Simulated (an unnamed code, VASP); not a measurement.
# Os2Au (Os-Au-Os stack, (100) layers): VASP beside the unnamed code, part 2 of 2

Wanted: the spread between two codes on one cell, functional and k mesh. The cell is taken from a series of runs on this material, whose earlier steps may have relaxed, scaled, displaced or heated it; both programs get it as it stands.

VASP 6.6.1 and the unnamed code.

So far: The structure; the unnamed code: zone-centre phonons, PBE.

## (3) VASP: zone-centre phonons, PBE

Level of this step: PBE; plane waves and PAW (Os, Au) (VASP).

The same cell, functional, mesh and smearing now go to VASP, with its own data sets.

Lines of VASP's logs that name or quote its potential files are left out.

INCAR

```
SYSTEM = Os2Au
PREC = Accurate
ENCUT = 600
EDIFF = 1E-08
NELM = 120
ISMEAR = -1
SIGMA = 0.1
LREAL = .FALSE.
ALGO = Normal
GGA = PE
NBANDS = 19
LASPH = .TRUE.
LORBIT = 11
LWAVE = .FALSE.
LCHARG = .FALSE.
ISIF = 2
IBRION = 8
GGA_COMPAT = .FALSE.
NELMDL = -8
KPAR = 2
```

POSCAR

```
Os2Au
1.0
    2.5747477386      0.0000000000      0.0000000000
    0.0000000000      2.5747477386      0.0000000000
    0.0000000000      0.0000000000     33.0437419873
Os Au
2 1
Direct
    0.0000000000      0.0000000000      0.1580361832
    0.0000000000      0.0000000000      0.2983285955
    0.5000000000      0.5000000000      0.2281823893
```

KPOINTS

```
Automatic mesh
0
Gamma
16 16 1
0 0 0
```

Potentials, in the order of the species: Os and Au (PBE family, release 64).

Run with:

```sh
$ mpirun -np 2 vasp_std
```

Numbers of over 12 decimals in the logs are rounded to 6 here.

The program printed:

```text
[banner, memory and clock lines left out]
running    2 mpi-ranks, on    1 nodes
 distrk:  each k-point on    1 cores,    2 groups
 distr:  one band on    1 cores,    1 groups

 POSCAR found type information on POSCAR OsAu
 POSCAR found :  2 types and       3 ions
 LDA part: xc-table for (Slater+PW92), standard interpolation
 POSCAR, INCAR and KPOINTS ok, starting setup
 FFT: planning ... GRIDC
 FFT: planning ... GRID_SOFT
 FFT: planning ... GRID
 WAVECAR not read
 entering main loop
       N       E                     dE             d eps       ncg     rms          rms(c)
DAV:   1     0.199873093600E+03    0.19987E+03   -0.10477E+04  1718   0.120E+03
DAV:   2    -0.603728732318E+01   -0.20591E+03   -0.19358E+03  2524   0.286E+02
DAV:   3    -0.219656507798E+02   -0.15928E+02   -0.15252E+02  2060   0.775E+01
DAV:   4    -0.223982946300E+02   -0.43264E+00   -0.41648E+00  2222   0.140E+01
DAV:   5    -0.224094871722E+02   -0.11193E-01   -0.11138E-01  2286   0.180E+00
DAV:   6    -0.224097510127E+02   -0.26384E-03   -0.26374E-03  2375   0.240E-01
DAV:   7    -0.224097569815E+02   -0.59687E-05   -0.59685E-05  2321   0.294E-02
DAV:   8    -0.224097571681E+02   -0.18662E-06   -0.18662E-06  2391   0.428E-03    0.192E+01
DAV:   9    -0.211778247640E+02    0.12319E+01   -0.65817E+00  1921   0.231E+01    0.151E+01
DAV:  10    -0.210340209876E+02    0.14380E+00   -0.31733E+00  2272   0.197E+01    0.266E+00
DAV:  11    -0.208589557003E+02    0.17507E+00   -0.17801E+00  2065   0.141E+01    0.332E+00
DAV:  12    -0.208362862749E+02    0.22669E-01   -0.93236E-02  1872   0.299E+00    0.115E+00
DAV:  13    -0.208271300062E+02    0.91563E-02   -0.33952E-02  2082   0.193E+00    0.278E-01
DAV:  14    -0.208275748893E+02   -0.44488E-03   -0.42833E-03  1990   0.526E-01    0.125E-01
[...]
DAV:  21    -0.208277367235E+02   -0.28340E-04   -0.17365E-06  1826   0.980E-03    0.312E-03
DAV:  22    -0.208277438016E+02   -0.70781E-05   -0.18364E-07  1988   0.238E-03    0.661E-04
DAV:  23    -0.208277447617E+02   -0.96012E-06   -0.14591E-08  1269   0.754E-04    0.408E-04
DAV:  24    -0.208277452712E+02   -0.50948E-06   -0.30874E-08  1532   0.168E-03    0.471E-04
DAV:  25    -0.208277453432E+02   -0.71983E-07   -0.75286E-09  1147   0.109E-03    0.182E-04
DAV:  26    -0.208277453743E+02   -0.31059E-07   -0.12702E-09  1095   0.237E-04    0.536E-05
DAV:  27    -0.208277454025E+02   -0.28276E-07   -0.77796E-10  1083   0.217E-04    0.142E-04
DAV:  28    -0.208277454085E+02   -0.59849E-08   -0.15190E-10  1043   0.131E-04
   1 F= -.20827745E+02 E0= -.20757649E+02  d E =-.140192E+00
 Linear response reoptimize wavefunctions to high precision
DAV:   1    -0.208277454139E+02   -0.53801E-08   -0.21036E-11  1095   0.579E-05
DAV:   2    -0.208277454139E+02    0.25466E-10    0.10797E-10   951   0.320E-05
 Linear response DOF=           4
 Linear response progress:
  Degree of freedom:   1/  4
       N       E                     dE             d eps       ncg     rms          rms(c)
RMM:   1    -0.193577121266E+00   -0.19358E+00   -0.10021E-01  4905   0.218E+00
RMM:   2    -0.192993157081E+00    0.58396E-03   -0.15055E-03  4522   0.275E-01    0.138E-01
RMM:   3    -0.192046911058E+00    0.94625E-03   -0.35161E-04  4533   0.103E-01    0.793E-02
RMM:   4    -0.192235309197E+00   -0.18840E-03   -0.51008E-04  4914   0.129E-01    0.230E-01
RMM:   5    -0.191392389944E+00    0.84292E-03   -0.10814E-04  4876   0.556E-02    0.106E-02
RMM:   6    -0.191403721444E+00   -0.11331E-04   -0.52029E-06  4503   0.164E-02    0.305E-03
RMM:   7    -0.191402787670E+00    0.93377E-06   -0.76858E-07  4902   0.422E-03    0.179E-03
RMM:   8    -0.191395613577E+00    0.71741E-05   -0.16949E-07  4979   0.997E-04    0.637E-04
RMM:   9    -0.191392804134E+00    0.28094E-05   -0.14476E-07  4969   0.473E-04    0.239E-04
RMM:  10    -0.191392287809E+00    0.51632E-06   -0.16684E-07  5066   0.191E-04    0.125E-04
RMM:  11    -0.191392197204E+00    0.90604E-07   -0.14777E-07  5003   0.156E-04    0.177E-05
RMM:  12    -0.191392235548E+00   -0.38344E-07   -0.14188E-07  5023   0.107E-04    0.120E-05
RMM:  13    -0.191392237744E+00   -0.21954E-08   -0.13429E-07  5067   0.885E-05    0.676E-06
RMM:  14    -0.191392252667E+00   -0.14924E-07   -0.16251E-07  4710   0.866E-05    0.968E-07
RMM:  15    -0.191392256168E+00   -0.35005E-08   -0.14146E-07  3598   0.842E-05    0.110E-06
RMM:  16    -0.191392254911E+00    0.12566E-08   -0.16786E-07  2831   0.839E-05    0.857E-07
RMM:  17    -0.191392253037E+00    0.18741E-08   -0.14112E-07  2714   0.838E-05    0.174E-07
RMM:  18    -0.191392252933E+00    0.10365E-09   -0.15725E-07  1894   0.834E-05    0.151E-07
RMM:  19    -0.191392253306E+00   -0.37278E-09   -0.14051E-07  1729   0.833E-05    0.125E-07
RMM:  20    -0.191392253456E+00   -0.15027E-09   -0.15365E-07  1532   0.833E-05    0.583E-08
 first order change of Fermi-energy  -0.99339E-03
 force on displaced ion       1 direction 1 :  -0.821   0.000   0.003
 Linear response progress:
  Degree of freedom:   2/  4
       N       E                     dE             d eps       ncg     rms          rms(c)
RMM:   1    -0.292158795458E+00   -0.29216E+00   -0.11584E-01  2692   0.226E+00
RMM:   2    -0.289547661492E+00    0.26111E-02   -0.16628E-03  2487   0.329E-01    0.214E-01
RMM:   3    -0.289468106188E+00    0.79555E-04   -0.66626E-04  2533   0.141E-01    0.190E-01
RMM:   4    -0.292423114498E+00   -0.29550E-02   -0.64635E-04  2806   0.129E-01    0.479E-01
RMM:   5    -0.289400374287E+00    0.30227E-02   -0.62202E-04  2805   0.133E-01    0.456E-02
RMM:   6    -0.289489815475E+00   -0.89441E-04   -0.79279E-05  2581   0.623E-02    0.246E-02
RMM:   7    -0.289467648092E+00    0.22167E-04   -0.36762E-06  2671   0.108E-02    0.625E-03
RMM:   8    -0.289438055199E+00    0.29593E-04   -0.64605E-07  2651   0.473E-03    0.135E-03
RMM:   9    -0.289426417390E+00    0.11638E-04   -0.13075E-07  2763   0.133E-03    0.481E-04
RMM:  10    -0.289423110575E+00    0.33068E-05   -0.90896E-08  2740   0.495E-04    0.176E-04
RMM:  11    -0.289421057462E+00    0.20531E-05   -0.87834E-08  2735   0.293E-04    0.585E-05
RMM:  12    -0.289420869865E+00    0.18760E-06   -0.11077E-07  2814   0.150E-04    0.321E-05
RMM:  13    -0.289420304989E+00    0.56488E-06   -0.11013E-07  2778   0.161E-04    0.181E-05
RMM:  14    -0.289420140946E+00    0.16404E-06   -0.10505E-07  2904   0.138E-04    0.113E-05
RMM:  15    -0.289419999999E+00    0.14095E-06   -0.10904E-07  2802   0.114E-04    0.885E-06
RMM:  16    -0.289419960011E+00    0.39988E-07   -0.10830E-07  2843   0.105E-04    0.430E-06
RMM:  17    -0.289419970117E+00   -0.10106E-07   -0.10664E-07  2604   0.979E-05    0.201E-06
RMM:  18    -0.289419966032E+00    0.40855E-08   -0.10833E-07  2504   0.939E-05    0.975E-07
RMM:  19    -0.289419962541E+00    0.34909E-08   -0.10789E-07  2301   0.896E-05    0.747E-07
RMM:  20    -0.289419960883E+00    0.16571E-08   -0.10897E-07  2306   0.892E-05    0.469E-07
RMM:  21    -0.289419960003E+00    0.88045E-09   -0.10696E-07  1211   0.874E-05    0.197E-07
RMM:  22    -0.289419960593E+00   -0.58967E-09   -0.10787E-07  1604   0.877E-05    0.160E-07
RMM:  23    -0.289419960530E+00    0.62755E-10   -0.10891E-07   949   0.871E-05    0.794E-08
 first order change of Fermi-energy   0.12949E+00
 force on displaced ion       1 direction 3 :   0.000  -0.000  -4.494
 Linear response progress:
  Degree of freedom:   3/  4
       N       E                     dE             d eps       ncg     rms          rms(c)
RMM:   1    -0.267795898041E+00   -0.26780E+00   -0.23237E-01  5358   0.333E+00
RMM:   2    -0.265775162465E+00    0.20207E-02   -0.36329E-03  4608   0.475E-01    0.107E-01
RMM:   3    -0.265175535049E+00    0.59963E-03   -0.39910E-04  4500   0.118E-01    0.554E-02
RMM:   4    -0.264831911429E+00    0.34362E-03   -0.56363E-04  4744   0.120E-01    0.154E-02
RMM:   5    -0.264773088827E+00    0.58823E-04   -0.18145E-05  4557   0.267E-02    0.697E-03
RMM:   6    -0.264672682218E+00    0.10041E-03   -0.18684E-06  4783   0.799E-03    0.115E-03
RMM:   7    -0.264664119050E+00    0.85632E-05   -0.25557E-07  4830   0.150E-03    0.641E-04
RMM:   8    -0.264655780487E+00    0.83386E-05   -0.18475E-07  4641   0.951E-04    0.125E-04
RMM:   9    -0.264653349107E+00    0.24314E-05   -0.15011E-07  4905   0.314E-04    0.430E-05
RMM:  10    -0.264653414837E+00   -0.65730E-07   -0.13559E-07  4848   0.155E-04    0.775E-06
RMM:  11    -0.264653389364E+00    0.25473E-07   -0.16028E-07  4927   0.967E-05    0.531E-06
RMM:  12    -0.264653469097E+00   -0.79733E-07   -0.15696E-07  4852   0.903E-05    0.507E-07
RMM:  13    -0.264653473678E+00   -0.45811E-08   -0.16202E-07  3117   0.840E-05    0.271E-07
RMM:  14    -0.264653477632E+00   -0.39540E-08   -0.15368E-07  1921   0.834E-05    0.777E-08
 first order change of Fermi-energy   0.14767E-03
 force on displaced ion       3 direction 1 :  -2.321   0.000   0.000
 Linear response progress:
  Degree of freedom:   4/  4
       N       E                     dE             d eps       ncg     rms          rms(c)
RMM:   1    -0.364853147150E+00   -0.36485E+00   -0.23383E-01  3104   0.355E+00
RMM:   2    -0.359722970210E+00    0.51302E-02   -0.61197E-03  2554   0.578E-01    0.216E-01
RMM:   3    -0.359926100561E+00   -0.20313E-03   -0.57449E-04  2530   0.159E-01    0.202E-01
RMM:   4    -0.363895653097E+00   -0.39696E-02   -0.13349E-03  2841   0.182E-01    0.580E-01
RMM:   5    -0.359391001395E+00    0.45047E-02   -0.76558E-04  2785   0.158E-01    0.357E-02
RMM:   6    -0.359329657309E+00    0.61344E-04   -0.96233E-05  2436   0.633E-02    0.142E-02
RMM:   7    -0.359292491580E+00    0.37166E-04   -0.39201E-06  2727   0.135E-02    0.520E-03
RMM:   8    -0.359268207623E+00    0.24284E-04   -0.62202E-07  2650   0.436E-03    0.229E-03
RMM:   9    -0.359255983546E+00    0.12224E-04   -0.22949E-07  2725   0.176E-03    0.330E-04
RMM:  10    -0.359256253015E+00   -0.26947E-06   -0.12243E-07  2788   0.510E-04    0.141E-04
RMM:  11    -0.359255991740E+00    0.26127E-06   -0.15903E-07  2790   0.226E-04    0.657E-05
RMM:  12    -0.359255843746E+00    0.14799E-06   -0.15142E-07  2803   0.186E-04    0.438E-05
RMM:  13    -0.359255899706E+00   -0.55960E-07   -0.11080E-07  2817   0.154E-04    0.282E-05
RMM:  14    -0.359255965551E+00   -0.65845E-07   -0.14060E-07  3015   0.188E-04    0.131E-05
RMM:  15    -0.359255965667E+00   -0.11584E-09   -0.13918E-07  2929   0.156E-04    0.886E-06
RMM:  16    -0.359255937676E+00    0.27991E-07   -0.11851E-07  2870   0.141E-04    0.332E-06
RMM:  17    -0.359255936017E+00    0.16590E-08   -0.12147E-07  2840   0.134E-04    0.331E-06
RMM:  18    -0.359255936110E+00   -0.93110E-10   -0.12877E-07  2811   0.131E-04    0.686E-07
RMM:  19    -0.359255936002E+00    0.10856E-09   -0.11309E-07  1958   0.125E-04    0.669E-07
RMM:  20    -0.359255939169E+00   -0.31668E-08   -0.11790E-07  2089   0.125E-04    0.278E-07
RMM:  21    -0.359255940331E+00   -0.11628E-08   -0.12660E-07  1004   0.124E-04    0.189E-07
RMM:  22    -0.359255939554E+00    0.77748E-09   -0.11257E-07   778   0.124E-04    0.914E-08
 first order change of Fermi-energy   0.44959E-03
 force on displaced ion       3 direction 3 :   0.000  -0.000  -8.739
 Linear response finished
```

Parts of OUTCAR (step 3):

```text
ion  position               nearest neighbor table
   1  0.000  0.000  0.158-   3 2.95   3 2.95   3 2.95   3 2.95
   2  0.000  0.000  0.298-   3 2.95   3 2.95   3 2.95   3 2.95
   3  0.500  0.500  0.228-   1 2.95   1 2.95   1 2.95   1 2.95   2 2.95   2 2.95   2 2.95   2 2.95

  LATTYP: Found a simple tetragonal cell.
 ALAT       =     2.5747477386
 C/A-ratio  =    12.8337784288

 Subroutine GETGRP returns: Found 16 space group operations
 (whereof  8 operations were pure point group operations)

The static configuration has the point symmetry C_4v.
 The point group associated with its full space group is D_4h.

 Found     45 irreducible k-points:

   k-points           NKPTS =     45   k-points in BZ     NKDIM =     45   number of bands    NBANDS=     19

   dimension x,y,z NGX =    24 NGY =   24 NGZ =  270
   dimension x,y,z NGXF=    48 NGYF=   48 NGZF=  540

   ENCUT  =  600.0 eV  44.10 Ry    6.64 a.u.   5.14  5.14 66.00*2*pi/ulx,y,z

   NELECT =      27.0000    total number of electrons

 k-points in reciprocal lattice and weights: Automatic mesh
   0.00000000  0.00000000  0.00000000       0.004
   0.06250000  0.00000000  0.00000000       0.016
   0.12500000  0.00000000  0.00000000       0.016
   0.18750000  0.00000000  0.00000000       0.016
   0.25000000  0.00000000  0.00000000       0.016
   0.31250000  0.00000000  0.00000000       0.016
   0.37500000  0.00000000  0.00000000       0.016
   0.43750000  0.00000000  0.00000000       0.016
   0.50000000  0.00000000  0.00000000       0.008
[...]
0.50000000  0.43750000  0.00000000       0.016
   0.50000000  0.50000000  0.00000000       0.004

 average (electrostatic) potential at core
       1 -54.8710       2 -54.8710       3 -76.8659

  Total        0.2454999      0.2454999     -0.0001436      0.0000000      0.0000000      0.0000000
  in kB        1.7955743      1.7955743     -0.0010502      0.0000000      0.0000000      0.0000000
  external PRESSURE =       1.1966994 kB  Pullay stress =       0.0000000 kB

  energy-cutoff  :      600.00
  volume of cell :      219.06
      direct lattice vectors                 reciprocal lattice vectors
     2.574747739  0.000000000  0.000000000     0.388387563  0.000000000  0.000000000
     0.000000000  2.574747739  0.000000000     0.000000000  0.388387563  0.000000000
     0.000000000  0.000000000 33.043741987     0.000000000  0.000000000  0.030262916

 POSITION                                       TOTAL-FORCE (eV/Angst)
 -----------------------------------------------------------------------------------
      0.00000      0.00000      5.22211         0.000000     -0.000000     -0.002363
      0.00000      0.00000      9.85789         0.000000     -0.000000      0.002363
      1.28737      1.28737      7.54000         0.000000      0.000000      0.000000
 -----------------------------------------------------------------------------------
    total drift:                                0.000000      0.000000     -0.000022

 Eigenvectors and eigenvalues of the dynamical matrix
 ----------------------------------------------------

   1 f  =    4.056862 THz    25.490013 2PiTHz  135.322337 cm-1    16.777824 meV
             X         Y         Z           dx          dy          dz
      0.000000  0.000000  5.222107     0.000000   -0.000000   -0.413000
      0.000000  0.000000  9.857893     0.000000   -0.000000   -0.413000
      1.287374  1.287374  7.540000    -0.000000    0.000000    0.811703

   2 f  =    2.436350 THz    15.308042 2PiTHz   81.267905 cm-1    10.075931 meV
             X         Y         Z           dx          dy          dz
      0.000000  0.000000  5.222107    -0.000000    0.000000   -0.707107
      0.000000  0.000000  9.857893    -0.000000    0.000000    0.707107
      1.287374  1.287374  7.540000     0.000000   -0.000000    0.000000

   3 f  =    2.091935 THz    13.144014 2PiTHz   69.779434 cm-1     8.651543 meV
             X         Y         Z           dx          dy          dz
      0.000000  0.000000  5.222107     0.056960   -0.409581   -0.000000
      0.000000  0.000000  9.857893     0.056960   -0.409581    0.000000
      1.287374  1.287374  7.540000    -0.111734    0.803439   -0.000000

   4 f  =    2.091935 THz    13.144014 2PiTHz   69.779434 cm-1     8.651543 meV
             X         Y         Z           dx          dy          dz
      0.000000  0.000000  5.222107    -0.409581   -0.056960    0.000000
      0.000000  0.000000  9.857893    -0.409581   -0.056960   -0.000000
      1.287374  1.287374  7.540000     0.803439    0.111734   -0.000000

   5 f  =    0.783583 THz     4.923395 2PiTHz   26.137501 cm-1     3.240636 meV
             X         Y         Z           dx          dy          dz
      0.000000  0.000000  5.222107     0.704813    0.056904    0.000000
      0.000000  0.000000  9.857893    -0.704813   -0.056904   -0.000000
      1.287374  1.287374  7.540000    -0.000000    0.000000    0.000000

   6 f  =    0.783583 THz     4.923395 2PiTHz   26.137501 cm-1     3.240636 meV
             X         Y         Z           dx          dy          dz
      0.000000  0.000000  5.222107     0.056904   -0.704813   -0.000000
      0.000000  0.000000  9.857893    -0.056904    0.704813    0.000000
      1.287374  1.287374  7.540000    -0.000000    0.000000   -0.000000

   7 f/i=    0.000031 THz     0.000198 2PiTHz    0.001050 cm-1     0.000130 meV
             X         Y         Z           dx          dy          dz
      0.000000  0.000000  5.222107     0.000000    0.000000   -0.573961
      0.000000  0.000000  9.857893     0.000000    0.000000   -0.573961
      1.287374  1.287374  7.540000     0.000000    0.000000   -0.584071

   8 f/i=    0.001888 THz     0.011861 2PiTHz    0.062968 cm-1     0.007807 meV
             X         Y         Z           dx          dy          dz
      0.000000  0.000000  5.222107    -0.018175   -0.573296   -0.000000
      0.000000  0.000000  9.857893    -0.018175   -0.573296   -0.000000
      1.287374  1.287374  7.540000    -0.018531   -0.584515   -0.000000

   9 f/i=    0.001888 THz     0.011861 2PiTHz    0.062968 cm-1     0.007807 meV
             X         Y         Z           dx          dy          dz
      0.000000  0.000000  5.222107     0.573296   -0.018175   -0.000000
      0.000000  0.000000  9.857893     0.573296   -0.018175   -0.000000
      1.287374  1.287374  7.540000     0.584515   -0.018531   -0.000000

 ELASTIC MODULI CONTR FROM IONIC RELAXATION (kBar)
 Direction    XX          YY          ZZ          XY          YZ          ZX
 --------------------------------------------------------------------------------
 XX        -186.6145   -186.6145   -259.9758      0.0000      0.0000     -0.0000
 YY        -186.6145   -186.6145   -259.9758      0.0000      0.0000     -0.0000
 ZZ        -259.9758   -259.9758   -362.1767      0.0000      0.0000     -0.0000
 XY           0.0000      0.0000      0.0000      0.0000      0.0000      0.0000
 YZ           0.0000      0.0000      0.0000      0.0000   -112.3809     -0.0000
 ZX          -0.0000     -0.0000     -0.0000      0.0000     -0.0000   -123.2296
 --------------------------------------------------------------------------------
```

## (4) Differences

Known differences besides the potentials themselves: the unnamed code cuts the interaction across the vacuum, VASP repeats the sheet without a dipole correction; the data sets hold 51 valence electrons in the unnamed code (on its PAW soft_1 files) and 27 in VASP; the cutoff is 420 eV in the unnamed code and 600 eV in VASP. Total energies have different zeros and are not compared.

The two programs side by side:

| quantity | unnamed code | VASP | difference |
| --- | --- | --- | --- |
| optical mode 1 to 2 (cm⁻¹) | 25.9 | 26.1 | -0.2 |
| optical mode 3 to 4 (cm⁻¹) | 69.9 | 69.8 | +0.14 % |
| optical mode 5 (cm⁻¹) | 81.2 | 81.3 | -0.12 % |
| optical mode 6 (cm⁻¹) | 134.7 | 135.3 | -0.47 % |

Modes are paired by rising frequency, not by their patterns, so a pair may set unlike modes beside each other; they are those without the splitting of longitudinal modes. Where the cell holds vacuum, a pressure given here is an average over it and none of the material.

## (5) Summary of results

| Property | Result |
| --- | --- |
| r.m.s. difference of the optical zone-centre modes, each program's sorted by frequency (zone-centre phonons, PBE) | 0.29 cm⁻¹ |

What this shows: The r.m.s. difference of the optical zone-centre modes, each program's sorted by frequency is 0.29 cm⁻¹ (zone-centre phonons, PBE). The data sets hold unlike numbers of valence electrons (51 in the unnamed code and 27 in VASP), so part of the differences may come from the potentials. How closely two codes agree says nothing of how well the functional describes the real material.

[Lines on the potential files, build, host, timing and source positions are cut from VASP's logs without a mark.]

[Logs are printed without paths, hosts, clocks, repeated set-up lines and the standing remarks that a program may print on its own settings, such as how far it seeks lower states.]

[Hosts, paths, dates, database ids (printed as entryN), source tags and the programs' standing remarks are cut or masked in the printed files.]

[VASP runs that did not converge can be left out without a line of their own.]
